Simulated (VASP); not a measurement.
# Al32HO48F in VASP: a series of runs, part 2 of 2

VASP 6.6.1. Earlier steps stand in the parts before.

**3. Single point, optB86b-vdW**

The input, INCAR:

```
PREC     = Accurate       # precision mode
ENCUT    = 400            # plane-wave cutoff, eV
EDIFF    = 1E-6           # SCF threshold, eV
ISMEAR   = 0              # smearing method
SIGMA    = 0.05           # smearing width, eV
LREAL    = Auto         
LASPH    = T              # aspherical terms in the spheres
NELM     = 80             # most SCF steps
ALGO     = Fast           # electronic algorithm
ISIF     = 2              # what is computed and relaxed
LWAVE    = F              # write WAVECAR
LCHARG   = F              # write CHGCAR
GGA      = MK             # functional
LUSE_VDW = T            
AGGAC    = 0.0          
PARAM1   = 0.1234       
PARAM2   = 1.0          
NBANDS   = 243            # bands
ISYM     = 0            
LUSENCCL = F
```

The input, KPOINTS:

```
regular mesh
0
Gamma
  1 1 1
```

POSCAR is that of step 2.

Potentials or basis: VASP PAW PBE potentials, release 64 (Al, O, F, H).

Launch:

```console
> cat potpaw_PBE.64/Al/POTCAR potpaw_PBE.64/O/POTCAR potpaw_PBE.64/F/POTCAR potpaw_PBE.64/H/POTCAR > POTCAR
> mpirun -np 1 vasp_gam > vasp.out
```

It took 4.6 min on 1 × NVIDIA H100 80GB with 1 thread of AMD EPYC 7R13 (Zen 3), shared host; peak memory 2 GiB.

The run converged. Its results:

| Item | Value |
| --- | --- |
| Free energy | -474.1267 eV |
| Largest force | 6.372 eV/Å |
| Band gap on the k mesh | 0.46 eV, direct |

Forces in eV/Å, atoms in the order of the input:
```
Al  -0.020  0.017 -1.987
Al   0.000  0.002  0.082
Al   0.007 -0.007 -0.016
Al   0.012 -0.003  0.177
Al  -0.008 -0.003  0.061
Al  -0.005 -0.002  6.369
Al   0.005 -0.008 -0.787
Al   0.009  0.002  0.011
Al   0.008  0.044 -1.930
Al   0.003  0.015  0.091
Al   0.005  0.004 -0.022
Al   0.013 -0.025  0.179
Al   0.004  0.007  0.059
Al   0.008  0.002  6.368
Al   0.018  0.005 -0.725
Al   0.004 -0.002  0.010
Al   0.028 -0.025 -1.905
Al   0.006 -0.026  0.095
Al  -0.005  0.002 -0.029
Al  -0.002  0.008  0.105
Al   0.003 -0.014  0.055
Al   0.002 -0.003  6.372
Al  -0.005 -0.008 -0.990
Al  -0.002  0.000  0.000
Al  -0.056  0.056 -1.953
Al  -0.020  0.013  0.096
Al   0.000 -0.009 -0.023
Al   0.015 -0.019  0.123
Al   0.009  0.023  0.076
Al  -0.006  0.008  6.360
Al  -0.009 -0.014 -0.580
Al   0.003  0.003  0.012
O    1.929  0.572 -1.246
O   -1.465  1.390 -1.250
O   -0.439 -1.938 -1.244
O    0.000  0.016  0.013
O    0.003 -0.017  0.014
O   -0.003  0.010  0.015
O    0.027  0.025 -0.098
O   -0.045  0.004 -0.099
O    0.004 -0.030 -0.093
O    0.014 -0.012 -0.012
O   -0.002  0.020 -0.008
O   -0.023 -0.016 -0.010
O    1.875  0.538 -1.213
O   -1.449  1.355 -1.227
O   -0.482 -1.909 -1.226
O   -0.023 -0.003  0.008
O    0.010 -0.002  0.015
O    0.014  0.008  0.013
O    0.017  0.015 -0.081
O   -0.042 -0.003 -0.095
O    0.011 -0.022 -0.096
O    0.015 -0.003 -0.010
O   -0.002  0.013 -0.009
O   -0.018 -0.011 -0.007
O    1.904  0.592 -1.247
O   -1.442  1.379 -1.223
O   -0.473 -1.905 -1.220
O   -0.016 -0.003  0.012
O   -0.006 -0.013  0.022
O   -0.014  0.018  0.026
O    0.003  0.017 -0.082
O   -0.010 -0.005 -0.085
O    0.024 -0.028 -0.082
O    0.021 -0.009 -0.012
O    0.003  0.022 -0.011
O   -0.008 -0.007 -0.020
O    1.904  0.535 -1.210
O   -1.437  1.356 -1.251
O   -0.443 -1.954 -1.265
O   -0.010  0.000  0.019
O    0.009  0.001  0.012
O    0.014 -0.011  0.017
O    0.001  0.014 -0.080
O   -0.016 -0.005 -0.081
O    0.007  0.063 -0.176
O    0.017 -0.016 -0.012
O   -0.001  0.021 -0.007
O   -0.022 -0.002 -0.011
F    0.011 -0.017 -0.001
H    0.026 -0.085  0.163
```

Levels at points of the mesh, in eV from the valence-band top:
```tsv
k point	band 194	band 195	band 196	band 197	band 198	band 199
(0.00, 0.00, 0.00)	-0.38	0.00	0.00	0.46	0.90	0.90
```

Caveat: the cutoff is under 1.25 times the usual one of these potentials, so pressure, stress and relaxed cells hold a basis-set (Pulay) error; the PAW data sets were made with another functional, which shifts forces and pressure a little.

**4. Single point, rev-vdW-DF2**

INCAR, as its differences from that of step 3:

```diff
@@ -16,3 +16,4 @@
 PARAM1   = 0.1234       
-PARAM2   = 1.0          
+PARAM2   = 0.711357     
+ZAB_VDW  = -1.8867      
 NBANDS   = 243            # bands
```

KPOINTS is that of step 3.

POSCAR is that of step 3.

Potentials or basis: VASP PAW PBE potentials, release 64 (Al, O, F, H).

Launch:

```console
> cat potpaw_PBE.64/Al/POTCAR potpaw_PBE.64/O/POTCAR potpaw_PBE.64/F/POTCAR potpaw_PBE.64/H/POTCAR > POTCAR
> mpirun -np 1 vasp_gam > vasp.out
```

OUTCAR:

```text
PREC = Accurate
   ENCUT = 400
   EDIFF = 1E-6
   ISMEAR = 0
   LREAL = Auto
   LASPH = T
   NELM = 80
   ISIF = 2
   GGA = MK
   ISYM = 0

 ion  position               nearest neighbor table
   1  0.000  0.000  0.197-  80 1.85  43 1.85  54 1.85  71 1.97  34 1.97  33 1.97   7 2.79  31 2.79
                            15 2.79  27 3.21   3 3.22  19 3.23
   2  0.334  0.167  0.381-  41 1.80  39 1.80  64 1.84  36 1.96  38 1.96  37 1.98   3 2.64  29 2.75
                             5 2.78  21 2.81  20 2.84  12 2.93   4 2.94
   3  0.331  0.167  0.269-  43 1.85  56 1.86  66 1.86  37 1.97  38 1.99  36 2.07   2 2.64  16 2.78
                             8 2.79  24 2.80   1 3.22  25 3.24  17 3.25
   4  0.167  0.335  0.424-  40 1.69  41 1.70  51 1.70  18 2.94   2 2.94  10 2.94  13 3.02  29 3.04
                             5 3.05   8 3.21
   5  0.999  1.000  0.370-  63 1.85  52 1.89  41 1.91  60 1.94  73 1.94  38 1.96  18 2.71  26 2.72
                             2 2.78   4 3.05  12 3.06  28 3.29  32 3.32   8 3.36  16 3.36
   6  0.333  0.167  0.106-  35 1.85  33 1.85  58 1.85   7 3.22  15 3.22  23 3.22
   7  0.167  0.333  0.176-  35 1.85  34 1.85  45 1.85  44 1.98  43 1.98  42 2.01   8 2.65   1 2.79
                            25 2.79   9 2.79   6 3.22  14 3.22  22 3.22
   8  0.164  0.333  0.288-  60 1.86  50 1.86  37 1.87  42 1.94  43 1.96  44 1.96   7 2.65  19 2.78
                             3 2.79  11 2.79   4 3.21  29 3.26  13 3.34   5 3.36
[... 601 lines left out ...]
------------------------ aborting loop because EDIFF is reached ----------------------------------------

  FORCE on cell =-STRESS in cart. coord.  units (eV):
  Direction    XX          YY          ZZ          XY          YZ          ZX
  --------------------------------------------------------------------------------------
  -------------------------------------------------------------------------------------
  Total       -3.3050858     -0.9199755    -65.3083638     -0.6417428     -0.6290967      0.3482241
  in kB       -2.8513156     -0.7936679    -56.3418821     -0.5536350     -0.5427251      0.3004149
  external PRESSURE =     -19.9956218 kB  Pullay stress =       0.0000000 kB

 VOLUME and BASIS-vectors are now :
 -----------------------------------------------------------------------------
  energy-cutoff  :      400.00
  volume of cell :     1857.15
      direct lattice vectors                 reciprocal lattice vectors
     9.518000000  0.000000000  0.000000000     0.105064089  0.060658780 -0.000000000
    -4.759000000  8.242829793  0.000000000     0.000000000  0.121317560  0.000000000
     0.000000000  0.000000000 23.671512213     0.000000000 -0.000000000  0.042244872

 POSITION                                       TOTAL-FORCE (eV/Angst)
 -----------------------------------------------------------------------------------
      0.00000      0.00000      4.66517        -0.019514      0.017015     -1.984764
      2.38328      1.37895      9.01691        -0.000947     -0.000289      0.103620
      2.35989      1.37400      6.37356         0.005571     -0.006338     -0.027703
     -0.00376      2.76258     10.02935         0.012338     -0.004022      0.217662
      4.74613      8.24050      8.75347        -0.011879     -0.004973      0.068130
      2.37950      1.37380      2.50000        -0.005419     -0.001637      6.359251
[... 74 lines left out ...]
      2.38073      6.81608     12.25985         0.010494     -0.016775      0.005380
      3.20215      4.80691     10.70465         0.024067     -0.086111      0.164771
 -----------------------------------------------------------------------------------
    total drift:                                0.000353      0.003464     -0.016452

  FREE ENERGIE OF THE ION-ELECTRON SYSTEM (eV)
  ---------------------------------------------------
  free  energy   TOTEN  =      -489.9702134827 eV

  energy  without entropy=     -489.9702134826  energy(sigma->0) =     -489.97021348

Total vdW correction in eV:     74.7474344
```

OSZICAR:

```text
N       E                     dE             d eps       ncg     rms          rms(c)
DAV:   1     0.320494445127E+04    0.32049E+04   -0.18937E+05   550   0.118E+03
DAV:   2    -0.180039933321E+03   -0.33850E+04   -0.32777E+04   593   0.326E+02
DAV:   3    -0.569714615930E+03   -0.38967E+03   -0.38771E+03   564   0.118E+02
[... 20 lines left out ...]
RMM:  24    -0.489970157023E+03   -0.84967E-04   -0.16807E-05   530   0.530E-03    0.702E-04
RMM:  25    -0.489970188708E+03   -0.31685E-04   -0.52524E-06   460   0.332E-03    0.827E-04
RMM:  26    -0.489970215131E+03   -0.26422E-04   -0.24530E-06   412   0.295E-03    0.292E-04
RMM:  27    -0.489970213766E+03    0.13644E-05   -0.38244E-07   319   0.928E-04    0.221E-04
RMM:  28    -0.489970213483E+03    0.28356E-06   -0.12878E-07   268   0.548E-04
   1 F= -.48997021E+03 E0= -.48997021E+03  d E =-.593584E-10
```

stdout:

```text
Offloading initialized ...    1 GPUs detected
 POSCAR found type information on POSCAR AlO F H
 POSCAR found :  4 types and      82 ions
 scaLAPACK will be used selectively (only on CPU)
 -----------------------------------------------------------------------------
|                                                                             |
|                                                                             |
|     You have switched on vdW-DFT.                                           |
[... 17 lines left out ...]

 LDA part: xc-table for (Slater+PW92), standard interpolation
 POSCAR, INCAR and KPOINTS ok, starting setup
 FFT: planning ... GRIDC
 FFT: planning ... GRID_SOFT
 FFT: planning ... GRID
 WAVECAR not read
 entering main loop
```

Run time: 4.6 min. Hardware: 1 × NVIDIA H100 80GB with 1 thread of AMD EPYC 7R13 (Zen 3), shared host; peak memory 1.9 GiB.

What came out:

```
Free energy            : -489.9702 eV
Largest force          : 6.362 eV/Å
Band gap on the k mesh : 0.46 eV, direct
```

Forces in eV/Å, atoms in the order of the input:
```
Al  -0.020  0.017 -1.985
Al  -0.001  0.000  0.104
Al   0.006 -0.006 -0.028
Al   0.012 -0.004  0.218
Al  -0.012 -0.005  0.068
Al  -0.005 -0.002  6.359
Al   0.006 -0.008 -0.803
Al   0.008  0.000  0.013
Al   0.008  0.044 -1.928
Al   0.008  0.018  0.113
Al   0.004  0.005 -0.033
Al   0.013 -0.024  0.219
Al   0.006  0.006  0.063
Al   0.008  0.002  6.359
Al   0.018  0.005 -0.741
Al   0.004 -0.002  0.011
Al   0.027 -0.024 -1.904
Al   0.008 -0.029  0.117
Al  -0.005  0.000 -0.040
Al  -0.001  0.008  0.157
Al   0.005 -0.016  0.061
Al   0.002 -0.003  6.362
Al  -0.005 -0.008 -1.006
Al  -0.001  0.000  0.000
Al  -0.055  0.056 -1.952
Al  -0.024  0.018  0.115
Al   0.001 -0.009 -0.034
Al   0.018 -0.022  0.139
Al   0.008  0.026  0.071
Al  -0.006  0.008  6.350
Al  -0.009 -0.014 -0.596
Al   0.004  0.003  0.019
O    1.934  0.568 -1.244
O   -1.463  1.396 -1.248
O   -0.445 -1.939 -1.242
O   -0.004  0.019  0.017
O    0.005 -0.020  0.016
O    0.004  0.013  0.016
O    0.016  0.017 -0.115
O   -0.031  0.000 -0.116
O    0.003 -0.016 -0.110
O    0.018 -0.013 -0.010
O   -0.003  0.024 -0.006
O   -0.025 -0.018 -0.008
O    1.879  0.533 -1.211
O   -1.447  1.361 -1.225
O   -0.488 -1.910 -1.224
O   -0.028 -0.002  0.010
O    0.009 -0.008  0.016
O    0.019  0.010  0.014
O    0.006  0.006 -0.099
O   -0.028 -0.008 -0.113
O    0.008 -0.010 -0.114
O    0.018 -0.004 -0.009
O   -0.003  0.017 -0.007
O   -0.020 -0.013 -0.005
O    1.908  0.588 -1.245
O   -1.440  1.385 -1.221
O   -0.479 -1.907 -1.218
O   -0.022  0.000  0.014
O   -0.007 -0.017  0.025
O   -0.008  0.022  0.027
O   -0.005  0.019 -0.091
O    0.003 -0.009 -0.105
O    0.020 -0.013 -0.107
O    0.026 -0.010 -0.009
O    0.001  0.026 -0.009
O   -0.011 -0.010 -0.018
O    1.909  0.531 -1.207
O   -1.435  1.362 -1.249
O   -0.449 -1.956 -1.263
O   -0.015  0.004  0.022
O    0.011 -0.006  0.013
O    0.017 -0.009  0.020
O   -0.008  0.005 -0.104
O   -0.014 -0.006 -0.090
O    0.011  0.062 -0.172
O    0.020 -0.016 -0.011
O   -0.001  0.024 -0.006
O   -0.025 -0.005 -0.010
F    0.010 -0.017  0.005
H    0.024 -0.086  0.165
```

Levels at points of the mesh, in eV from the valence-band top:
```
           k point  band 193  band 194  band 195  band 196  band 197  band 198  band 199  band 200
(0.00, 0.00, 0.00)     -0.39     -0.38      0.00      0.00      0.46      0.90      0.90      0.90
```

Caveat: the cutoff is under 1.25 times the usual one of these potentials, so pressure, stress and relaxed cells hold a basis-set (Pulay) error; the PAW data sets were made with another functional, which shifts forces and pressure a little.

**5. Summary**

| level | gap on the mesh (eV) | largest force (eV/Å) |
| --- | --- | --- |
| r2SCAN+rVV10 | 0.79 | 7.20 |
| optB86b-vdW | 0.46 | 6.37 |
| rev-vdW-DF2 | 0.46 | 6.36 |

Alike in all rows: task single point; potentials or basis VASP PAW PBE potentials, release 64 (Al, O, F, H); no spin polarisation; cell as given; k mesh 1 × 1 × 1; cutoff (eV) 400; smearing gaussian 0.05 eV.

On the cell as given the gap runs from 0.46 eV (rev-vdW-DF2) to 0.79 eV (r2SCAN+rVV10).

Caveats: the cutoff is under 1.25 times the usual one of these potentials, so pressure, stress and relaxed cells hold a basis-set (Pulay) error; the PAW data sets were made with another functional, which shifts forces and pressure a little.

Absolute energies hang on the potentials; compare differences alone.
